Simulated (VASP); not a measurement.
Level of theory: PBEsol GGA, VASP's PBE PAW potentials (set 64) (plane waves; VASP).

A VASP calculation is set up with these files.

**INCAR**
```
ISMEAR = 0   ! Gaussian
IBRION = 2   ! conjugate gradients
LASPH = .TRUE.
ENCUT = 620   ! plane-wave cut-off (eV)
LATTICE_CONSTRAINTS = .FALSE. .FALSE. .TRUE.
ALGO = Normal
NSW = 30   ! most ionic steps
SYSTEM = GaN
PREC = Accurate
GGA = PS   ! PBEsol
LMAXMIX = 4   ! l cut-off of mixed one-centre charges
LCHARG = .FALSE.
ISIF = 3   ! ions, shape and volume
NELM = 100
EDIFF = 1E-6   ! SCF stop (eV)
EDIFFG = -0.01
LREAL = .FALSE.
LWAVE = .FALSE.
SIGMA = 0.05   ! width (eV)
```

File POSCAR:
```
GaN
1.0
  3.0845382303   0.0000000000   0.0000000000
  0.0000000000   3.0845382303   0.0000000000
  0.0000000000   0.0000000000   4.6329821253
Ga N
2 2
direct
  0.0000000000   0.0000000000   0.0000000000
  0.5000000000   0.5000000000   0.5000000000
  0.5000000000   0.0000000000   0.2500000000
  0.0000000000   0.5000000000   0.7500000000
```

KPOINTS:
```
Automatic mesh
0
Gamma
7 7 5
0 0 0
```

POTCAR, in this order: Ga_d N (PBE.64 set). Program: vasp_std.

The resulting files:

**OUTCAR**
```
 ion  position               nearest neighbor table
   1  0.000  0.000  0.000-   3 1.93   4 1.93   4 1.93   3 1.93
   2  0.500  0.500  0.500-   3 1.93   4 1.93   3 1.93   4 1.93
   3  0.500  0.000  0.250-   1 1.93   2 1.93   2 1.93   1 1.93
   4  0.000  0.500  0.750-   1 1.93   2 1.93   1 1.93   2 1.93
  LATTYP: Found a simple tetragonal cell.
 ALAT       =     3.0845382303
 C/A-ratio  =     1.5020018490
 Subroutine PRICEL returns following result:
  LATTYP: Found a body centered tetragonal cell.
 ALAT       =     3.0845382303
 C/A-ratio  =     1.5020018490
 Subroutine GETGRP returns: Found  8 space group operations
The static configuration has the point symmetry D_2d.
The dynamic configuration has the point symmetry D_2d.
 Subroutine INISYM returns: Found  8 space group operations
 Subroutine IBZKPT returns following result:
 Found     30 irreducible k-points:

 Following reciprocal coordinates:
            Coordinates               Weight
  0.000000  0.000000  0.000000      1.000000
  0.142857  0.000000  0.000000      4.000000
  0.285714  0.000000  0.000000      4.000000
  0.428571  0.000000  0.000000      4.000000
...
```

OSZICAR:
```
       N       E                     dE             d eps       ncg     rms          rms(c)
DAV:   1     0.281399486970E+03    0.28140E+03   -0.20499E+04  1438   0.335E+03
DAV:   2     0.752286869618E+01   -0.27388E+03   -0.26598E+03  1424   0.557E+02
DAV:   3    -0.284713007878E+02   -0.35994E+02   -0.35594E+02  1518   0.163E+02
DAV:   4    -0.299032753658E+02   -0.14320E+01   -0.14288E+01  1810   0.352E+01
DAV:   5    -0.299259192125E+02   -0.22644E-01   -0.22636E-01  1518   0.405E+00    0.104E+01
DAV:   6    -0.261425055952E+02    0.37834E+01   -0.13123E+01  2404   0.596E+01    0.306E+00
DAV:   7    -0.262262108689E+02   -0.83705E-01   -0.17073E+00  1374   0.115E+01    0.264E+00
DAV:   8    -0.262047479043E+02    0.21463E-01   -0.32091E-01  2346   0.913E+00    0.100E+00
DAV:   9    -0.261770433793E+02    0.27705E-01   -0.13051E-01  2264   0.649E+00    0.277E-01
DAV:  10    -0.261779765754E+02   -0.93320E-03   -0.73946E-03  1456   0.924E-01    0.115E-01
DAV:  11    -0.261779403791E+02    0.36196E-04   -0.66704E-04  1930   0.546E-01    0.168E-02
DAV:  12    -0.261779444332E+02   -0.40542E-05   -0.15346E-04  1624   0.973E-02    0.120E-02
DAV:  13    -0.261779433147E+02    0.11185E-05   -0.17150E-05  1878   0.863E-02    0.387E-03
DAV:  14    -0.261779434294E+02   -0.11474E-06   -0.22311E-06  1124   0.208E-02
   1 F= -.26177943E+02 E0= -.26177943E+02  d E =-.261779E+02
```

**OUTCAR**
```
------------------------ aborting loop because EDIFF is reached ----------------------------------------
  FORCE on cell =-STRESS in cart. coord.  units (eV):
  Direction    XX          YY          ZZ          XY          YZ          ZX
  --------------------------------------------------------------------------------------
  Total        2.3550851      2.3550851      0.0078651      0.0000000      0.0000000      0.0000000
  in kB       85.6004876     85.6004876      0.2858742      0.0000000      0.0000000      0.0000000
  external PRESSURE =      57.1622832 kB  Pullay stress =       0.0000000 kB
  volume of cell :       44.08
      direct lattice vectors                 reciprocal lattice vectors
     3.084538230  0.000000000  0.000000000     0.324197635  0.000000000  0.000000000
     0.000000000  3.084538230  0.000000000     0.000000000  0.324197635  0.000000000
     0.000000000  0.000000000  4.632982125     0.000000000  0.000000000  0.215843699
  FREE ENERGIE OF THE ION-ELECTRON SYSTEM (eV)
  ---------------------------------------------------
  free  energy   TOTEN  =       -26.1779434294 eV

  energy  without entropy=      -26.1779434294  energy(sigma->0) =      -26.17794343

 reached required accuracy - stopping structural energy minimisation
```
(Selected blocks of OUTCAR.)

The compound is GaN in the zinc blende structure, a metastable form; wurtzite is the usual one. This cell is a film held at an in-plane strain of -3 % and -3 %.
